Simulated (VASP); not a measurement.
# LaP (Pm-3m) in VASP: notebook

LaP is run at these levels: LDA, PBE; tasks: single point.

All numbers are computed with VASP 6.6.1; they aren't measurements. Logs are shortened: lines on timing, memory, paths and dates and some standing lists are left out, and cuts for length are marked.

### 1 The cell of the first run

Symmetry: Pm-3m, No. 221, cubic system. The conventional cell has a = 3.650 Å, b = 3.650 Å, c = 3.650 Å, α = 90.00°, β = 90.00°, γ = 90.00°. La (site symmetry m-3m) has 8 P at 3.16 Å and 6 La at 3.65 Å within 4.2 Å. P (site symmetry m-3m) has 8 La at 3.16 Å and 6 P at 3.65 Å within 4.2 Å.

### 2 Single point, LDA

Input file INCAR:

```
PREC = Accurate
ENCUT = 500
EDIFF = 1E-6
ISMEAR = -1
SIGMA = 0.02
LREAL = False
LASPH = True
NELM = 200
ALGO = Normal
ISIF = 2
LWAVE = False
LCHARG = True
LELF = True
LVHAR = True
NBANDS = 15
GGA_COMPAT = False
LMAXMIX = 6
```

Input file KPOINTS:

```
Automatic mesh
0
Gamma
  4 4 4
```

Input file POSCAR:

```
LaP
1.0
    3.6496601322      0.0000000000      0.0000000000
    0.0000000000      3.6496601322      0.0000000000
    0.0000000000      0.0000000000      3.6496601322
La P
1 1
Direct
    0.0000000000      0.0000000000      0.0000000000
    0.5000000000      0.5000000000      0.5000000000
```

Potentials or basis: VASP PAW LDA potentials, release 64 (La, P).

Started as:

```
$ cat potpaw_LDA.64/La/POTCAR potpaw_LDA.64/P/POTCAR > POTCAR
$ mpirun -np 1 vasp_std > vasp.out
```

OUTCAR:

```text
PREC = Accurate
   ENCUT = 500
   EDIFF = 1E-6
   ISMEAR = -1
   LREAL = False
   LASPH = True
   NELM = 200
   ISIF = 2

 ion  position               nearest neighbor table
   1  0.000  0.000  0.000-   2 3.16   2 3.16   2 3.16   2 3.16   2 3.16   2 3.16   2 3.16   2 3.16

   2  0.500  0.500  0.500-   1 3.16   1 3.16   1 3.16   1 3.16   1 3.16   1 3.16   1 3.16   1 3.16

  LATTYP: Found a simple cubic cell.
 ALAT       =     3.6496601322

  Lattice vectors:

 A1 = (   3.6496601322,   0.0000000000,   0.0000000000)
 A2 = (   0.0000000000,   3.6496601322,   0.0000000000)
 A3 = (   0.0000000000,   0.0000000000,   3.6496601322)

Analysis of symmetry for initial positions (statically):
=====================================================================
 Subroutine PRICEL returns:
 Original cell was already a primitive cell.

 Routine SETGRP: Setting up the symmetry group for a
 simple cubic supercell.

 Subroutine GETGRP returns: Found 48 space group operations
 (whereof 48 operations were pure point group operations)
 out of a pool of 48 trial point group operations.

The static configuration has the point symmetry O_h .

Analysis of symmetry for dynamics (positions and initial velocities):
=====================================================================
 Subroutine PRICEL returns:
 Original cell was already a primitive cell.

 Routine SETGRP: Setting up the symmetry group for a
 simple cubic supercell.

 Subroutine GETGRP returns: Found 48 space group operations
 (whereof 48 operations were pure point group operations)
 out of a pool of 48 trial point group operations.

The dynamic configuration has the point symmetry O_h .

 Subroutine INISYM returns: Found 48 space group operations
 (whereof 48 operations are pure point group operations),
 and found     1 'primitive' translations

----------------------------------------------------------------------------------------

                                     Primitive cell

  volume of cell :      48.6135

  direct lattice vectors                    reciprocal lattice vectors
     3.649660132  0.000000000  0.000000000     0.273998116  0.000000000  0.000000000
     0.000000000  3.649660132  0.000000000     0.000000000  0.273998116  0.000000000
     0.000000000  0.000000000  3.649660132     0.000000000  0.000000000  0.273998116

  length of vectors
     3.649660132  3.649660132  3.649660132     0.273998116  0.273998116  0.273998116

  position of ions in fractional coordinates (direct lattice)
     0.000000000  0.000000000  0.000000000
     0.500000000  0.500000000  0.500000000

  ion indices of the primitive-cell ions
   primitive index   ion index
                 1           1
                 2           2

[... 70 lines left out ...]
   EFERMI =   0.00;   METHOD = LEGACY
   ISMEAR =    -1;   SIGMA  =   0.02  broadening in eV -4-tet -1-fermi 0-gaus
   EFERMI_NEDOS =   21; number of points for ismear=-14 and -15
   IALGO  =     38    algorithm
   IMIX   =      4    mixing-type and parameters
     AMIX     =   0.40;   BMIX     =  1.00
     AMIX_MAG =   1.60;   BMIX_MAG =  1.00
  volume/ion in A,a.u.               =      24.31       164.03
  Fermi-wavevector in a.u.,A,eV,Ry     =   1.130305  2.135967 17.382666  1.277590
  Thomas-Fermi vector in A             =   2.267001
   LORBIT       =      0    0 simple, 1 ext, 2 COOP (PROOUT), +10 PAW based schemes
   GGA     = CA    functional components
   LHFCALC =     F    Hartree Fock is set to
   AEXX    =    0.0000 exact exchange contribution
   IVDW    =     0    specifies the selected vdW correction
   LEPSILON=     F    determine dielectric tensor
   LRPA    =     F    only Hartree local field effects (RPA)
 non-spin polarized calculation
  energy-cutoff  :      500.00
  volume of cell :       48.61
 maximum number of plane-waves:      1245
 NGX is ok and might be reduce to    28
   NGX = 13   NGY = 13   NGZ = 13

 number of electron      16.0000004 magnetization

 Free energy of the ion-electron system (eV)
  ---------------------------------------------------
  ext. energy  EPLUGINS =         0.00000000
  ---------------------------------------------------
  free energy    TOTEN  =       -14.02124944 eV

  energy without entropy =      -14.01688479  energy(sigma->0) =      -14.01906711

 E-fermi :   7.9162     XC(G=0): -10.5433

 val. band max:        7.8758313459   @ k =   0.2500   0.2500   0.0000
 cond. band min:       8.2852639435   @ k =   0.5000   0.5000   0.0000
 fundamental gap:      0.4094325976
 Fermi energy:         7.9162226650

 k-point     1 :       0.0000    0.0000    0.0000
  band No.  band energies     occupation
      1     -24.1726      2.00000
      2      -7.5062      2.00000
      3      -7.5062      2.00000
      4      -7.5062      2.00000
      5      -1.8319      2.00000
      6       7.4143      2.00000
      7       7.4143      2.00000
      8       8.3742      0.00000
      9       8.3742      0.00000
     10       8.3742      0.00000
     11      10.3656      0.00000
     12      10.3656      0.00000
     13      10.3656      0.00000
     14      10.6597      0.00000
[... 149 lines left out ...]
      2      -8.1929      2.00000
      3      -8.1929      2.00000
      4      -8.1929      2.00000
      5       0.1678      2.00000
      6       4.3361      2.00000
      7       4.3361      2.00000
      8       4.3361      2.00000
      9      10.3916      0.00000
     10      10.3916      0.00000
     11      10.3916      0.00000
     12      10.6954      0.00000
     13      10.6954      0.00000
     14      10.6954      0.00000
     15      10.7865      0.00000

------------------------ aborting loop because EDIFF is reached ----------------------------------------

  FORCE on cell =-STRESS in cart. coord.  units (eV):
  Direction    XX          YY          ZZ          XY          YZ          ZX
  --------------------------------------------------------------------------------------
  -------------------------------------------------------------------------------------
  Total       -1.8071232     -1.8071232     -1.8071232      0.0000000     -0.0000000      0.0000000
  in kB      -59.5581321    -59.5581321    -59.5581321      0.0000000     -0.0000000      0.0000000
  external PRESSURE =     -59.5581321 kB  Pullay stress =       0.0000000 kB

 VOLUME and BASIS-vectors are now :
 -----------------------------------------------------------------------------
  energy-cutoff  :      500.00
  volume of cell :       48.61
      direct lattice vectors                 reciprocal lattice vectors
     3.649660132  0.000000000  0.000000000     0.273998116  0.000000000  0.000000000
     0.000000000  3.649660132  0.000000000     0.000000000  0.273998116  0.000000000
     0.000000000  0.000000000  3.649660132     0.000000000  0.000000000  0.273998116

 POSITION                                       TOTAL-FORCE (eV/Angst)
 -----------------------------------------------------------------------------------
      0.00000      0.00000      0.00000         0.000000      0.000000      0.000000
      1.82483      1.82483      1.82483         0.000000      0.000000      0.000000
 -----------------------------------------------------------------------------------
    total drift:                               -0.000000      0.000000      0.000000

  FREE ENERGIE OF THE ION-ELECTRON SYSTEM (eV)
  ---------------------------------------------------
  free  energy   TOTEN  =       -14.0212494392 eV

  energy  without entropy=      -14.0168847900  energy(sigma->0) =      -14.01906711
```

Run time: 18 s. Hardware: 1 thread of Intel Xeon 8259CL, shared host; peak memory 0.15 GiB.

Results:

```yaml
Free_energy: -14.0212 eV
Pressure: -6.0 GPa
Band_gap_on_the_k_mesh: zero (band 8 reaches 8.37 eV, above the bottom of band 9 at 7.85 eV)
```

Caveat: the k points lie up to 0.43 Å⁻¹ apart; spin-orbit coupling is left out, which moves the levels of the heavy elements.

### 3 Single point, PBE, non-collinear spin, zero start, spin-orbit coupling

Input file INCAR:

```
  PREC = Accurate
  ENCUT = 500
  EDIFF = 1E-6
  ISMEAR = -1
  SIGMA = 0.02
  LREAL = False
  LASPH = True
  NELM = 200
  ALGO = Normal
  ISIF = 2
  LWAVE = False
  LCHARG = False
  MAGMOM = 0 0 0 0 0 0
  LORBIT = 11
  LSORBIT = True
  GGA_COMPAT = False
  LORBMOM = True
  LMAXMIX = 6
  GGA = PE
  NBANDS = 28
```

Input file KPOINTS:

```
regular mesh
0
Gamma
  4 4 4
```

POSCAR is that of step 2.

Potentials or basis: VASP PAW PBE potentials, release 64 (La, P).

Started as:

```
$ cat potpaw_PBE.64/La/POTCAR potpaw_PBE.64/P/POTCAR > POTCAR
$ mpirun -np 1 vasp_ncl > vasp.out
```

Run time: 1.8 min. Hardware: 1 thread of Intel Xeon 8259CL, shared host; peak memory 0.25 GiB.

It converged, with:

```
Free energy                                           : -12.9637 eV
Pressure                                              : -1.1 GPa
Net moment                                            : 0.00 μB per cell
Valence electrons inside the program's atomic spheres : La 8.54; P 2.51
```

Moments on the atoms (μB; x, y, z):
```
La  0.00 0.00 0.00
P   0.00 0.00 0.00
```

Caveat: the k points lie up to 0.43 Å⁻¹ apart.
